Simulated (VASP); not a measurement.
# GaAg2 (P6/mmm) in VASP: relaxation of cell and atoms with PBE

Aim: the relaxation of cell and atoms of GaAg2 with PBE.

Everything below comes from runs of VASP 6.6.1. Logs are shortened: lines on timing, memory, paths and dates and some standing lists are left out, and cuts for length are marked.

## Step 1: The cell of the first run

The structure is hexagonal, space group P6/mmm (No. 191). The conventional cell has a = 4.790 Å, b = 4.790 Å, c = 2.791 Å, α = 90.00°, β = 90.00°, γ = 120.00°. Ga (site symmetry 6/mmm) has 2 Ga at 2.79 Å and 12 Ag at 3.10 Å within 3.7 Å. Within 3.6 Å of Ag (site symmetry -6m2) lie 5 Ag at 2.77 to 2.79 Å and 6 Ga at 3.10 Å.

The cell was generated, and may not be a known phase.

## Step 2: Relaxation of cell and atoms, PBE

The input, INCAR:

```
SYSTEM = GaAg2
PREC = Accurate ; ENCUT = 500
EDIFF = 1E-7 ; ISMEAR = 0
SIGMA = 0.1 ; LREAL = .FALSE.
LASPH = .TRUE. ; NELM = 120
ALGO = Normal ; ISIF = 3
LWAVE = .FALSE. ; LCHARG = .FALSE.
GGA = PE ; IBRION = 2
NSW = 90 ; EDIFFG = -0.04
GGA_COMPAT = .FALSE. ; NELMIN = 4
```

The input, KPOINTS:

```
regular mesh
0
G
  6 6 6
  0 0 0
```

The input, POSCAR:

```
GaAg2
1.0
    4.7902274341      0.0000000000      0.0000000000
   -2.3951137171      4.1484586479      0.0000000000
    0.0000000000      0.0000000000      2.7907995010
Ga Ag
1 2
Direct
    0.0000000000      0.0000000000      0.0000000000
    0.3333333333      0.6666666667      0.5000000000
    0.6666666667      0.3333333333      0.5000000000
```

Potentials or basis: VASP PAW PBE potentials, release 64 (Ga_d, Ag).

Launch:

```bash
$ cat potpaw_PBE.64/Ga_d/POTCAR potpaw_PBE.64/Ag/POTCAR > POTCAR
$ mpirun -np 1 vasp_std > vasp.out
```

OUTCAR:

```text
SYSTEM = GaAg2
   PREC = Accurate
   ENCUT = 500
   EDIFF = 1E-7
   ISMEAR = 0
   LREAL = .FALSE.
   LASPH = .TRUE.
   NELM = 120
   ISIF = 3
   GGA = PE
   IBRION = 2
   NSW = 90
   EDIFFG = -0.04
   NELMIN = 4

 ion  position               nearest neighbor table
   1  0.000  0.000  0.000-   2 3.10   3 3.10   2 3.10   3 3.10   3 3.10   3 3.10   2 3.10   2 3.10
                             3 3.10   3 3.10   2 3.10   2 3.10
   2  0.333  0.667  0.500-   3 2.77   3 2.77   3 2.77   1 3.10   1 3.10   1 3.10   1 3.10   1 3.10
                             1 3.10
   3  0.667  0.333  0.500-   2 2.77   2 2.77   2 2.77   1 3.10   1 3.10   1 3.10   1 3.10   1 3.10
                             1 3.10

  LATTYP: Found a hexagonal cell.
 ALAT       =     4.7902274341
 C/A-ratio  =     0.5826027134

  Lattice vectors:

 A1 = (   4.7902274341,   0.0000000000,   0.0000000000)
 A2 = (  -2.3951137171,   4.1484586479,   0.0000000000)
 A3 = (   0.0000000000,   0.0000000000,   2.7907995010)

Analysis of symmetry for initial positions (statically):
=====================================================================
 Subroutine PRICEL returns:
 Original cell was already a primitive cell.

 Routine SETGRP: Setting up the symmetry group for a
 hexagonal supercell.

 Subroutine GETGRP returns: Found 24 space group operations
 (whereof 24 operations were pure point group operations)
 out of a pool of 24 trial point group operations.

The static configuration has the point symmetry D_6h.

Analysis of symmetry for dynamics (positions and initial velocities):
=====================================================================
 Subroutine PRICEL returns:
 Original cell was already a primitive cell.

 Routine SETGRP: Setting up the symmetry group for a
 hexagonal supercell.

 Subroutine GETGRP returns: Found 24 space group operations
 (whereof 24 operations were pure point group operations)
 out of a pool of 24 trial point group operations.

The dynamic configuration has the point symmetry D_6h.

 Subroutine INISYM returns: Found 24 space group operations
 (whereof 24 operations are pure point group operations),
 and found     1 'primitive' translations

----------------------------------------------------------------------------------------

                                     Primitive cell

  volume of cell :      55.4589

  direct lattice vectors                    reciprocal lattice vectors
     4.790227434  0.000000000  0.000000000     0.208758355  0.120526693  0.000000000
    -2.395113717  4.148458648  0.000000000     0.000000000  0.241053385  0.000000000
     0.000000000  0.000000000  2.790799501     0.000000000  0.000000000  0.358320259

  length of vectors
     4.790227434  4.790227434  2.790799501     0.241053385  0.241053385  0.358320259

  position of ions in fractional coordinates (direct lattice)
     0.000000000  0.000000000  0.000000000
     0.333333333  0.666666667  0.500000000
     0.666666667  0.333333333  0.500000000

  ion indices of the primitive-cell ions
   primitive index   ion index
                 1           1
                 2           2
                 3           3

----------------------------------------------------------------------------------------

 KPOINTS: regular mesh

Automatic generation of k-mesh.
 Grid dimensions read from file:
 generate k-points for:    6    6    6

 Generating k-lattice:

  Cartesian coordinates                     Fractional coordinates (reciprocal lattice)
     0.034793059  0.020087782  0.000000000     0.166666667  0.000000000  0.000000000
     0.000000000  0.040175564  0.000000000     0.000000000  0.166666667  0.000000000
     0.000000000  0.000000000  0.059720043     0.000000000  0.000000000  0.166666667
[... 61 lines left out ...]
   IBRION =      2    ionic relax: 0-MD 1-quasi-New 2-CG
   NFREE  =      1    steps in history (QN), initial steepest desc. (CG)
   ISIF   =      3    stress and relaxation
   ISYM   =      2    0-nonsym 1-usesym 2-fastsym
   POTIM  = 0.5000    time-step for ionic-motion
   TEBEG  =    0.0;   TEEND  =   0.0 temperature during run
   PSTRESS=    0.0 pullay stress
   NELECT =      35.0000    total number of electrons
   NUPDOWN=      -1.0000    fix difference up-down
   EMIN   =  10.00;   EMAX   =-10.00  energy-range for DOS
   EFERMI =   0.00;   METHOD = LEGACY
   ISMEAR =     0;   SIGMA  =   0.10  broadening in eV -4-tet -1-fermi 0-gaus
   EFERMI_NEDOS =   21; number of points for ismear=-14 and -15
   IALGO  =     38    algorithm
   IMIX   =      4    mixing-type and parameters
     AMIX     =   0.40;   BMIX     =  1.00
     AMIX_MAG =   1.60;   BMIX_MAG =  1.00
  volume/ion in A,a.u.               =      18.49       124.75
  Fermi-wavevector in a.u.,A,eV,Ry     =   1.404237  2.653623 26.829068  1.971881
  Thomas-Fermi vector in A             =   2.526819
   LORBIT       =      0    0 simple, 1 ext, 2 COOP (PROOUT), +10 PAW based schemes
   GGA     = PE    functional components
   LHFCALC =     F    Hartree Fock is set to
   AEXX    =    0.0000 exact exchange contribution
   IVDW    =     0    specifies the selected vdW correction
   LEPSILON=     F    determine dielectric tensor
   LRPA    =     F    only Hartree local field effects (RPA)
 conjugate gradient relaxation of ions
 non-spin polarized calculation
 Gauss-broadening in eV      SIGMA  =   0.10
  energy-cutoff  :      500.00
  volume of cell :       55.46
 maximum number of plane-waves:      1426
 NGX is ok and might be reduce to    36
   NGX = 17   NGY = 17   NGZ = 11

--------------------------------------- Ionic step        1  -------------------------------------------

 number of electron      34.9999998 magnetization

 Free energy of the ion-electron system (eV)
  ---------------------------------------------------
  ext. energy  EPLUGINS =         0.00000000
  ---------------------------------------------------
  free energy    TOTEN  =        -8.12318294 eV

  energy without entropy =       -8.12063592  energy(sigma->0) =       -8.12190943

------------------------ aborting loop because EDIFF is reached ----------------------------------------

  FORCE on cell =-STRESS in cart. coord.  units (eV):
  Direction    XX          YY          ZZ          XY          YZ          ZX
  --------------------------------------------------------------------------------------
  -------------------------------------------------------------------------------------
  Total       -0.1229076     -0.1229076     -0.6727133      0.0000000      0.0000000      0.0000000
  in kB       -3.5507322     -3.5507322    -19.4343085      0.0000000      0.0000000      0.0000000
  external PRESSURE =      -8.8452576 kB  Pullay stress =       0.0000000 kB

 VOLUME and BASIS-vectors are now :
 -----------------------------------------------------------------------------
  energy-cutoff  :      500.00
  volume of cell :       55.46
      direct lattice vectors                 reciprocal lattice vectors
     4.790227434  0.000000000  0.000000000     0.208758355  0.120526693  0.000000000
    -2.395113717  4.148458648  0.000000000     0.000000000  0.241053385  0.000000000
     0.000000000  0.000000000  2.790799501     0.000000000  0.000000000  0.358320259

 POSITION                                       TOTAL-FORCE (eV/Angst)
 -----------------------------------------------------------------------------------
      0.00000      0.00000      0.00000         0.000000      0.000000      0.000000
     -0.00000      2.76564      1.39540        -0.000000      0.000000     -0.000000
      2.39511      1.38282      1.39540        -0.000000     -0.000000      0.000000
 -----------------------------------------------------------------------------------
    total drift:                                0.000000      0.000000     -0.000000

  FREE ENERGIE OF THE ION-ELECTRON SYSTEM (eV)
  ---------------------------------------------------
  free  energy   TOTEN  =        -8.1231829356 eV

  energy  without entropy=       -8.1206359212  energy(sigma->0) =       -8.12190943

--------------------------------------- Ionic step        2  -------------------------------------------

 number of electron      35.0000002 magnetization

 Free energy of the ion-electron system (eV)
  ---------------------------------------------------
  ext. energy  EPLUGINS =         0.00000000
  ---------------------------------------------------
  free energy    TOTEN  =        -8.12667010 eV

  energy without entropy =       -8.12495191  energy(sigma->0) =       -8.12581101

 E-fermi :   7.3872     XC(G=0): -11.6136

 val. band max:        7.3614499685   @ k =   0.1667  -0.0000   0.0000
 cond. band min:       7.5472981598   @ k =   0.3333   0.1667   0.5000
 fundamental gap:      0.1858481913
 Fermi energy:         7.3872457596

 k-point     1 :       0.0000    0.0000    0.0000
  band No.  band energies     occupation
      1      -7.9709      2.00000
      2      -7.7613      2.00000
      3      -7.7613      2.00000
      4      -7.6682      2.00000
      5      -7.6682      2.00000
      6      -2.1366      2.00000
[... 565 lines left out ...]
     20      11.4663      0.00000
     21      11.6871      0.00000

 [... further k-points ...]

------------------------ aborting loop because EDIFF is reached ----------------------------------------

  FORCE on cell =-STRESS in cart. coord.  units (eV):
  Direction    XX          YY          ZZ          XY          YZ          ZX
  --------------------------------------------------------------------------------------
  -------------------------------------------------------------------------------------
  Total        0.0961177      0.0961177      0.0613844     -0.0000000      0.0000000      0.0000000
  in kB        2.8182825      2.8182825      1.7998632     -0.0000000      0.0000000      0.0000000
  external PRESSURE =       2.4788094 kB  Pullay stress =       0.0000000 kB

 VOLUME and BASIS-vectors are now :
 -----------------------------------------------------------------------------
  energy-cutoff  :      500.00
  volume of cell :       54.64
      direct lattice vectors                 reciprocal lattice vectors
     4.780759724  0.000000000  0.000000000     0.209171776  0.120765381 -0.000000000
    -2.390379862  4.140259371 -0.000000000    -0.000000000  0.241530762  0.000000000
     0.000000000  0.000000000  2.760609118    -0.000000000  0.000000000  0.362238896

 POSITION                                       TOTAL-FORCE (eV/Angst)
 -----------------------------------------------------------------------------------
      0.00000      0.00000      0.00000         0.000000      0.000000     -0.000000
     -0.00000      2.76017      1.38030        -0.000000     -0.000000     -0.000000
      2.39038      1.38009      1.38030         0.000000      0.000000      0.000000
 -----------------------------------------------------------------------------------
    total drift:                                0.000000      0.000000     -0.000000

  FREE ENERGIE OF THE ION-ELECTRON SYSTEM (eV)
  ---------------------------------------------------
  free  energy   TOTEN  =        -8.1266701024 eV

  energy  without entropy=       -8.1249519107  energy(sigma->0) =       -8.12581101

 reached required accuracy - stopping structural energy minimisation
```

It took 53 s on 1 thread of Intel Xeon 8481C, shared host; peak memory 0.19 GiB.

Results:

- Free energy: -8.1267 eV
- Relaxed volume: 18.21 Å³/atom
- Relaxed cell: a = 4.781 Å, b = 4.781 Å, c = 2.761 Å, α = 90.00°, β = 90.00°, γ = 120.00°
- Space group after relaxing (to 0.1 Å): P6/mmm (No. 191)
- Energy gained by relaxing: 1.2 meV/atom
- Ionic steps: 2
- Pressure after relaxing: 0.2 GPa
- Band gap on the k mesh: zero (an odd number of electrons rules out a gap without spin polarisation)

Stress tensor (GPa, compression positive):
```
0.28 0.00 0.00
0.00 0.28 0.00
0.00 0.00 0.18
```

Step by step:
```csv
step,energy change (eV),largest force (eV/Å),pressure (GPa),volume (Å³)
1,0.0000,0.0000,-0.88,55.46
2,-0.0035,0.0000,0.25,54.64
```

Final structure:
```cif
data_structure
_symmetry_space_group_name_H-M 'P 1'
_symmetry_Int_Tables_number 1
_cell_length_a 4.7808
_cell_length_b 4.7808
_cell_length_c 2.7606
_cell_angle_alpha 90.000
_cell_angle_beta 90.000
_cell_angle_gamma 120.000
_cell_volume 54.64
loop_
_atom_site_label
_atom_site_type_symbol
_atom_site_fract_x
_atom_site_fract_y
_atom_site_fract_z
_atom_site_occupancy
Ga1 Ga 0.00000 0.00000 0.00000 1
Ag1 Ag 0.33333 0.66667 0.50000 1
Ag2 Ag 0.66667 0.33333 0.50000 1
```

Caveat: the k points lie up to 0.38 Å⁻¹ apart in the final cell, too coarse for converged energies and pressures of a metal.

The gap in the log of VASP goes by the Fermi energy; the results here count the filled bands.